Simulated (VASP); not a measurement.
Calculation: PBE GGA, VASP's PBE PAW potentials (set 64) (plane waves; VASP).

A VASP calculation is set up with these files.

KPOINTS:
```
Regular mesh
0
gamma
 14 14 2
```

POSCAR:
```
Al, (111) planes slid
1
    2.8637820000     0.0000000000     0.0000000000
   -1.4318910000     2.4801080000     0.0000000000
    1.2529050000     0.7233650000    21.0444170000
Al
9
Direct
  0.9999420000   0.9999710000   0.0001000000
  0.6017940000   0.3008970000   0.1112110000
  0.2036450000   0.6018230000   0.2223220000
  0.8054970000   0.9027490000   0.3334330000
  0.4073490000   0.2036750000   0.4445440000
  0.0092010000   0.5046000000   0.5556560000
  0.6110530000   0.8055260000   0.6667670000
  0.2129050000   0.1064520000   0.7778780000
  0.8147560000   0.4073780000   0.8889890000
```

**INCAR**
```
SYSTEM=Al, (111) planes slid
PREC=Normal; ENCUT=400; LREAL=Auto
LASPH=T; SYMPREC=1E-4
EDIFF=1E-6; NELM=100; NELMIN=4
ALGO=Normal
ISMEAR=1; SIGMA=0.1
GGA=PE
LWAVE=F; LCHARG=F; LORBIT=11
LVHAR=T
```

POTCAR, in this order: Al (PBE.64 set). Program: vasp_std. Read from the step before: WAVECAR.

The run wrote:

File OSZICAR:
```
       N       E                     dE             d eps       ncg     rms          rms(c)
DAV:   1    -0.336318559214E+02   -0.33632E+02   -0.15763E-02  4832   0.500E-01    0.110E-01
DAV:   2    -0.336713151165E+02   -0.39459E-01   -0.43502E-01  5208   0.263E+00    0.481E-01
DAV:   3    -0.336293244750E+02    0.41991E-01   -0.27733E-01  5518   0.210E+00    0.140E-02
DAV:   4    -0.336296732384E+02   -0.34876E-03   -0.37173E-03  4900   0.175E-01    0.707E-03
DAV:   5    -0.336296833297E+02   -0.10091E-04   -0.17113E-04  4878   0.336E-02    0.491E-03
DAV:   6    -0.336296838011E+02   -0.47137E-06   -0.43060E-05  4300   0.159E-02    0.247E-03
DAV:   7    -0.336296849399E+02   -0.11388E-05   -0.14129E-05  2920   0.572E-03    0.189E-03
DAV:   8    -0.336296852681E+02   -0.32821E-06   -0.60152E-06  2676   0.371E-03
   1 F= -.33629685E+02 E0= -.33630028E+02  d E =0.102876E-02
```

**OUTCAR**
```
------------------------ aborting loop because EDIFF is reached ----------------------------------------
  FORCE on cell =-STRESS in cart. coord.  units (eV):
  Direction    XX          YY          ZZ          XY          YZ          ZX
  --------------------------------------------------------------------------------------
  Total       -0.7124302     -0.3003840     -0.4488515     -0.3568425      0.1240191      0.2148074
  in kB       -7.6366949     -3.2198813     -4.8113378     -3.8250729      1.3293883      2.3025677
  external PRESSURE =      -5.2226380 kB  Pullay stress =       0.0000000 kB
  volume of cell :      149.47
      direct lattice vectors                 reciprocal lattice vectors
     2.863782000  0.000000000  0.000000000     0.349188590  0.201604124 -0.027719157
    -1.431891000  2.480108000  0.000000000     0.000000000  0.403208247 -0.013859578
     1.252905000  0.723365000 21.044417000     0.000000000  0.000000000  0.047518541
 POSITION                                       TOTAL-FORCE (eV/Angst)
 -----------------------------------------------------------------------------------
      1.43189      2.48011      0.00210         0.060412      0.034879      0.055433
      1.43189      0.82670      2.34037        -0.008442     -0.004874      0.050139
     -0.00000      1.65341      4.67864         0.001597      0.000922     -0.017593
      1.43189      2.48011      7.01690         0.003913      0.002259      0.010347
      1.43189      0.82670      9.35517         0.000000      0.000000     -0.000000
      0.00000      1.65340     11.69346        -0.003913     -0.002259     -0.010347
      1.43189      2.48011     14.03172        -0.001597     -0.000922      0.017593
      1.43189      0.82670     16.36999         0.008442      0.004874     -0.050139
      2.86378      1.65340     18.70826        -0.060412     -0.034879     -0.055433
 -----------------------------------------------------------------------------------
    total drift:                                0.000047      0.000023     -0.000100
  FREE ENERGIE OF THE ION-ELECTRON SYSTEM (eV)
  ---------------------------------------------------
  free  energy   TOTEN  =       -33.6296852681 eV

  energy  without entropy=      -33.6307140316  energy(sigma->0) =      -33.63002819

 total charge

# of ion       s       p       d       tot
------------------------------------------
    1        0.435   0.334   0.000   0.768
    2        0.430   0.334   0.000   0.765
    3        0.427   0.339   0.000   0.766
    4        0.428   0.337   0.000   0.765
    5        0.428   0.337   0.000   0.765
    6        0.428   0.337   0.000   0.765
    7        0.427   0.339   0.000   0.766
    8        0.430   0.334   0.000   0.765
    9        0.435   0.334   0.000   0.768
--------------------------------------------------
tot          3.868   3.025   0.000   6.894
```
(Selected blocks of OUTCAR.)

The cell is a supercell, built from Al (fcc). VASP warned that the highest band is occupied, so more bands are needed.
